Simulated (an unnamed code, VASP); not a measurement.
One calculation of EuSb, two programs

```
Eu Sb
1.0
     0.00000    3.63346    3.63346
     3.63346    0.00000    3.63346
     3.63346    3.63346    0.00000
Eu Sb
1 1
Cartesian
  0.0000 0.0000 0.0000
  1.8167 1.8167 1.8167
```

Alike in both runs: task single point; functional PBE; k mesh 6 × 6 × 6; occupations gaussian, width 0.05 eV; collinear spin.

|  | VASP | unnamed code |
| --- | --- | --- |
| version | VASP 6.6.1 | unnamed code |
| potentials or method | VASP PAW PBE potentials, release 64 (Eu, Sb) | scalar-relativistic, plane waves, PAW |
| plane-wave cutoff (eV) | 520 | 420 |
| valence electrons in the cell | 22 | 32 |

The unnamed code gave:

* gap on the k mesh at the Fermi level (eV): none
* pressure (GPa): 0.0
* net moment per atom (μB): 3.00
* size of the moment on the site where the two differ most (μB): 6.57

Q: What did VASP give for the same quantities?

A: gap on the k mesh at the Fermi level (eV): none; pressure (GPa): -0.1; net moment per atom (μB): 3.00; size of the moment on the site where the two differ most (μB): 6.39.

Site moments also hang on the region over which each program counts them. A gap of «none» marks a metal or a gap that the smearing closes. The two sets of potentials don't hold the same shells in valence. The unnamed code warned: «given_moment_on_shells».

Caveats: spin-orbit coupling is left out, which moves the levels of the heavy elements; a cell with one magnetic atom can't hold antiferromagnetic order, which such compounds often take; without U or exact exchange the f levels are misplaced, which can close gaps and shift moments and volumes. The state reached can hang on the start; a lower one may exist.

Time and hardware:

- unnamed code: 8.3 s of wall time on 2 threads of an Arm Neoverse V2, started by `dft run input.yaml --threads 2 --pin off --max-ram 2662MiB --backend cpu --events-out ev --progress --plain --runs-dir out`.

Each run was timed once on a shared host, so it is rough. A time includes anything else that the run computed. The unnamed code was a development build. These times show the scale of the cost.
